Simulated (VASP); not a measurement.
All values below come from TPSS meta-GGA, VASP's PBE PAW potentials (set 64) (plane waves; VASP).

The input files of a VASP run:

POSCAR:
```
Mg3Sb2
1.0
  2.2741728539  -3.9389830888   0.0000000000
  2.2741728539   3.9389830888   0.0000000000
  0.0000000000   0.0000000000   7.1735314562
Mg Sb
3 2
Cart
  0.0000000000   0.0000000000   0.0000000000
  2.2741728539   1.3129969889   4.5466152309
  2.2741728539  -1.3129969889   2.6269162253
  2.2741728539   1.3129969889   1.6192738152
  2.2741728539  -1.3129969889   5.5542576410
```

INCAR:
```
SYSTEM = Mg3Sb2
PREC = Accurate
ENCUT = 520
EDIFF = 1E-7
NELM = 100
ALGO = Normal
LREAL = .FALSE.
LASPH = .TRUE.
ISMEAR = 0
SIGMA = 0.05
METAGGA = TPSS
LMIXTAU = .TRUE.
LMAXMIX = 4
LWAVE = .FALSE.
LCHARG = .FALSE.
ISIF = 4
IBRION = 2
NSW = 30
EDIFFG = -0.01
```

File KPOINTS:
```
Automatic
0
G
  6 6 3
0 0 0
```

POTCAR, in this order: Mg Sb (PBE.64 set). Program: vasp_std.

What VASP printed:

File OUTCAR:
```
 ion  position               nearest neighbor table
   1  0.000  0.000  0.000-   4 3.09   5 3.09   5 3.09   4 3.09   5 3.09   4 3.09
   2  0.333  0.667  0.634-   5 2.81   5 2.81   5 2.81   4 2.93   3 3.25   3 3.25   3 3.25
   3  0.667  0.333  0.366-   4 2.81   4 2.81   4 2.81   5 2.93   2 3.25   2 3.25   2 3.25
   4  0.333  0.667  0.226-   3 2.81   3 2.81   3 2.81   2 2.93   1 3.09   1 3.09   1 3.09
   5  0.667  0.333  0.774-   2 2.81   2 2.81   2 2.81   3 2.93   1 3.09   1 3.09   1 3.09
  LATTYP: Found a hexagonal cell.
 ALAT       =     4.5483458469
 C/A-ratio  =     1.5771737017
 Subroutine PRICEL returns:
 Original cell was already a primitive cell.
 Subroutine GETGRP returns: Found 12 space group operations
The static configuration has the point symmetry D_3d.
The dynamic configuration has the point symmetry D_3d.
 Subroutine INISYM returns: Found 12 space group operations
 Subroutine IBZKPT returns following result:
 Found     17 irreducible k-points:

 Following reciprocal coordinates:
            Coordinates               Weight
  0.000000  0.000000  0.000000      1.000000
  0.166667  0.000000  0.000000      6.000000
  0.333333  0.000000  0.000000      6.000000
  0.500000  0.000000  0.000000      3.000000
  0.166667  0.166667  0.000000      6.000000
  0.333333  0.166667  0.000000     12.000000
  0.333333  0.333333  0.000000      2.000000
  0.000000  0.000000  0.333333      2.000000
  0.166667  0.000000  0.333333      6.000000
  0.000000  0.166667  0.333333      6.000000
  0.333333  0.000000  0.333333      6.000000
  0.000000  0.333333  0.333333      6.000000
  0.500000  0.000000  0.333333      6.000000
  0.166667  0.166667  0.333333     12.000000
  0.333333  0.166667  0.333333     12.000000
 -0.166667  0.500000  0.333333     12.000000
  0.333333  0.333333  0.333333      4.000000
   k-points           NKPTS =     17   k-points in BZ     NKDIM =     17   number of bands    NBANDS=     12
   number of dos      NEDOS =    301   number of ions     NIONS =      5
   total plane-waves  NPLWV =  69984
...
```

### OSZICAR
```
       N       E                     dE             d eps       ncg     rms          rms(c)
DAV:   1     0.457316095177E+02    0.45732E+02   -0.56167E+03   408   0.115E+03
DAV:   2    -0.295608245143E+02   -0.75292E+02   -0.69247E+02   480   0.216E+02
DAV:   3    -0.381897023641E+02   -0.86289E+01   -0.79832E+01   664   0.799E+01
DAV:   4    -0.384532580012E+02   -0.26356E+00   -0.26288E+00   524   0.135E+01
DAV:   5    -0.384621077620E+02   -0.88498E-02   -0.88443E-02   616   0.311E+00    0.431E+00
DAV:   6    -0.413527665260E+02   -0.28907E+01   -0.92712E+00   408   0.405E+01    0.339E+00
DAV:   7    -0.421433000562E+02   -0.79053E+00   -0.16419E+00   424   0.115E+01    0.766E-01
DAV:   8    -0.421255706472E+02    0.17729E-01   -0.29513E-01   448   0.557E+00    0.932E-01
DAV:   9    -0.421441374200E+02   -0.18567E-01   -0.22137E-01   408   0.629E+00    0.421E-01
DAV:  10    -0.422375453217E+02   -0.93408E-01   -0.92446E-02   416   0.373E+00    0.761E-02
DAV:  11    -0.422443614791E+02   -0.68162E-02   -0.12753E-02   460   0.154E+00    0.406E-02
DAV:  12    -0.422475973322E+02   -0.32359E-02   -0.46667E-03   456   0.692E-01    0.518E-02
DAV:  13    -0.422478189748E+02   -0.22164E-03   -0.16499E-03   432   0.326E-01    0.109E-02
DAV:  14    -0.422483923202E+02   -0.57335E-03   -0.34649E-04   456   0.269E-01    0.115E-02
DAV:  15    -0.422484010248E+02   -0.87046E-05   -0.15846E-05   472   0.315E-02    0.117E-02
DAV:  16    -0.422484103550E+02   -0.93302E-05   -0.58112E-06   480   0.204E-02    0.452E-03
DAV:  17    -0.422484114446E+02   -0.10896E-05   -0.21045E-06   444   0.188E-02    0.298E-03
DAV:  18    -0.422484118655E+02   -0.42087E-06   -0.47486E-07   464   0.925E-03    0.119E-03
DAV:  19    -0.422484117826E+02    0.82869E-07   -0.29912E-07   444   0.828E-03
   1 F= -.42248412E+02 E0= -.42248411E+02  d E =-.422484E+02
       N       E                     dE             d eps       ncg     rms          rms(c)
DAV:   1    -0.422486996745E+02   -0.28781E-03   -0.48201E-03   444   0.463E-01    0.127E-02
DAV:   2    -0.422487325948E+02   -0.32920E-04   -0.23494E-04   464   0.103E-01    0.481E-03
DAV:   3    -0.422487316038E+02    0.99098E-06   -0.82775E-06   484   0.226E-02    0.223E-03
DAV:   4    -0.422487315961E+02    0.77616E-08   -0.19447E-06   476   0.948E-03    0.118E-03
DAV:   5    -0.422487313411E+02    0.25494E-06   -0.30036E-07   456   0.560E-03    0.466E-04
DAV:   6    -0.422487314130E+02   -0.71883E-07   -0.14864E-07   328   0.416E-03
   2 F= -.42248731E+02 E0= -.42248731E+02  d E =-.319630E-03
       N       E                     dE             d eps       ncg     rms          rms(c)
DAV:   1    -0.422488550290E+02   -0.12369E-03   -0.30497E-02   436   0.116E+00    0.312E-02
DAV:   2    -0.422490681806E+02   -0.21315E-03   -0.14860E-03   464   0.258E-01    0.120E-02
DAV:   3    -0.422490639294E+02    0.42513E-05   -0.51695E-05   480   0.564E-02    0.557E-03
DAV:   4    -0.422490651085E+02   -0.11791E-05   -0.12152E-05   472   0.237E-02    0.299E-03
DAV:   5    -0.422490639814E+02    0.11270E-05   -0.18680E-06   452   0.138E-02    0.120E-03
DAV:   6    -0.422490649195E+02   -0.93803E-06   -0.89374E-07   448   0.993E-03    0.301E-04
DAV:   7    -0.422490651710E+02   -0.25151E-06   -0.16100E-07   320   0.405E-03    0.143E-04
DAV:   8    -0.422490652106E+02   -0.39575E-07   -0.25269E-08   252   0.146E-03
   3 F= -.42249065E+02 E0= -.42249065E+02  d E =-.653428E-03
       N       E                     dE             d eps       ncg     rms          rms(c)
DAV:   1    -0.422490960048E+02   -0.30834E-04   -0.26248E-04   432   0.106E-01    0.563E-03
DAV:   2    -0.422490952301E+02    0.77466E-06   -0.10442E-05   480   0.230E-02    0.302E-03
DAV:   3    -0.422490948659E+02    0.36422E-06   -0.14316E-06   488   0.782E-03    0.948E-04
DAV:   4    -0.422490948611E+02    0.48063E-08   -0.21979E-07   344   0.345E-03
   4 F= -.42249095E+02 E0= -.42249094E+02  d E =-.296505E-04
```

**OUTCAR**
```
------------------------ aborting loop because EDIFF is reached ----------------------------------------
  FORCE on cell =-STRESS in cart. coord.  units (eV):
  Direction    XX          YY          ZZ          XY          YZ          ZX
  --------------------------------------------------------------------------------------
  Total        1.1403305      1.1403306      1.1489669     -0.0000000      0.0000000      0.0000000
  in kB       14.2157814     14.2157827     14.3234464     -0.0000000      0.0000000      0.0000000
  external PRESSURE =      14.2516702 kB  Pullay stress =       0.0000000 kB
  volume of cell :      128.52
      direct lattice vectors                 reciprocal lattice vectors
     2.274283482 -3.939174721 -0.000000000     0.219849462 -0.126930140  0.000000000
     2.274283482  3.939174721  0.000000000     0.219849462  0.126930140  0.000000000
    -0.000000000 -0.000000000  7.172833555     0.000000000 -0.000000000  0.139414918
 POSITION                                       TOTAL-FORCE (eV/Angst)
 -----------------------------------------------------------------------------------
     -0.00000     -0.00000      7.17283        -0.000000      0.000000     -0.000000
      2.27428      1.31306      4.54151         0.000000      0.000000     -0.008881
      2.27428     -1.31306      2.63132        -0.000000     -0.000000      0.008881
      2.27428      1.31306      1.60924        -0.000000     -0.000000      0.003480
      2.27428     -1.31306      5.56360         0.000000      0.000000     -0.003480
 -----------------------------------------------------------------------------------
    total drift:                                0.000000      0.000000      0.000000
  FREE ENERGIE OF THE ION-ELECTRON SYSTEM (eV)
  ---------------------------------------------------
  free  energy   TOTEN  =       -42.2490948611 eV

  energy  without entropy=      -42.2490937595  energy(sigma->0) =      -42.24909431

 reached required accuracy - stopping structural energy minimisation
```
(Selected blocks of OUTCAR.)

File CONTCAR:
```
Mg3Sb2
   1.00000000000000
     2.2742834817326107   -3.9391747210359549   -0.0000000000000000
     2.2742834817326107    3.9391747210359549    0.0000000000000000
    -0.0000000000000000   -0.0000000000000000    7.1728335549041908
  Mg              Sb
     3     2
Direct
     0.0000000000000000    0.0000000000000000    1.0000000000000000
     0.3333330000000032    0.6666669999999968    0.6331542662374221
     0.6666669999999968    0.3333330000000032    0.3668457337625779
     0.3333330000000032    0.6666669999999968    0.2243517389502676
     0.6666669999999968    0.3333330000000032    0.7756482610497324
```

OUTCAR:
```
 val. band max:        4.6630011710   @ k =   0.0000   0.0000   0.0000

 cond. band min:       4.9180393629   @ k =   0.3333   0.3333   0.0000


 Fermi energy:         4.7873394093

 k-point     1 :       0.0000    0.0000    0.0000
  band No.  band energies     occupation
      1      -5.8938      2.00000
      2      -4.5621      2.00000
      3      -0.4076      2.00000
      4       3.4729      2.00000
      5       3.4730      2.00000
      6       4.1961      2.00000
      7       4.1961      2.00000
      8       4.6630      1.99956
      9       6.0091      0.00000
     10       6.0451      0.00000
     11       7.8048      0.00000
     12       7.8048      0.00000

 k-point     2 :       0.1667    0.0000    0.0000
  band No.  band energies     occupation
      1      -5.6966      2.00000
      2      -4.4502      2.00000
      3      -0.1629      2.00000
      4       2.0705      2.00000
      5       2.9398      2.00000
      6       3.0114      2.00000
      7       4.1534      2.00000
      8       4.3659      2.00000
      9       6.4005      0.00000
     10       7.0899      0.00000
     11       7.6853      0.00000
     12       8.1314      0.00000

 k-point     3 :       0.3333    0.0000    0.0000
  band No.  band energies     occupation
      1      -5.1761      2.00000
      2      -4.2573      2.00000
      3       0.3845      2.00000
      4       0.6183      2.00000
      5       1.4478      2.00000
      6       2.4469      2.00000
      7       3.3546      2.00000
      8       3.8543      2.00000
      9       5.4316      0.00000
     10       6.9280      0.00000
     11       7.0876      0.00000
     12       7.7525      0.00000

 k-point     4 :       0.5000    0.0000    0.0000
  band No.  band energies     occupation
      1      -4.7365      2.00000
      2      -4.2825      2.00000
      3      -0.1542      2.00000
      4       0.7792      2.00000
      5       1.2978      2.00000
      6       2.2339      2.00000
...
```

Unless said otherwise, spin-orbit coupling is left out, though it shifts the bands of the heavy elements here.

The compound is Mg3Sb2 in the a-la2o3 structure. This cell is one point of a volume scan, at 0.97 of the reference volume. Symmetry was kept, so distortions that lower it aren't found.
